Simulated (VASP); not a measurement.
Here is the system:

```yaml
crystal:
  lattice:
    - [0.00000, 1.89739, 1.93611]
    - [1.89739, 0.00000, 1.93611]
    - [1.89739, 1.89739, 0.00000]
  atoms:
    - { symbol: Ir, position: [0.00000, 0.00000, 0.00000] }
```

The numbers are results of PBE GGA, VASP's PBE PAW potentials (set 64) (plane waves; VASP 6.6.1), not measurements. Numerical set-up: 480 eV cut-off, 16×16×16 Γ-centred mesh, first-order Methfessel-Paxton smearing of 0.10 eV, potentials Ir.

Unless said otherwise, spin-orbit coupling is left out, though it shifts the bands of the heavy elements here.

**Question.** Predict the energy per atom (σ→0), pressure, band gap (on the k-mesh) with the smallest direct gap where there is one.

**Answer.** 
```
Property                                                     Value
------------------------  ----------------------------------------
band gap (on the k-mesh)  none (metal, semimetal or under 0.01 eV)
energy per atom (σ→0)                               -8.808 eV/atom
pressure                                                 16.03 GPa
```

Total energies compare only between runs with the same potentials, cut-off and functional.

The compound is Ir in the fcc structure. This cell was strained or had an atom moved on purpose.
